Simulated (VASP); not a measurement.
Data:

```
CELL_PARAMETERS angstrom
      0.00000     3.10291     3.10291
      3.10291     0.00000     3.10291
      3.10291     3.10291     0.00000
ATOMIC_POSITIONS crystal
  Sr 0.00000 0.00000 0.00000
  Se 0.50000 0.50000 0.50000
```

Level of theory: PBEsol GGA, VASP's PBE PAW potentials (set 64) (plane waves; VASP 6.6.1). Run with 520 eV cut-off, Gaussian smearing of 0.050 eV, potentials Sr_sv Se.

### Question
Give the energies of bands 6 to 11 at the high-symmetry points, in eV from the valence-band maximum.

### Answer

```
band     Γ      X      U      L      W
----  ----  -----  -----  -----  -----
6     0.00  -1.72  -1.63  -2.79  -1.47
7     0.00  -0.59  -1.57  -1.16  -1.38
8     0.00  -0.59  -0.90  -1.16  -1.38
9     2.90   2.03   3.31   4.61   4.50
10    3.91   5.25   6.29   6.00   4.50
11    3.91   5.89   6.40   6.40   5.89
```

The gap is indirect, 2.03 eV, from the valence maximum at Γ to the conduction minimum at X.

The compound is SrSe in the rock salt structure. It was relaxed first.
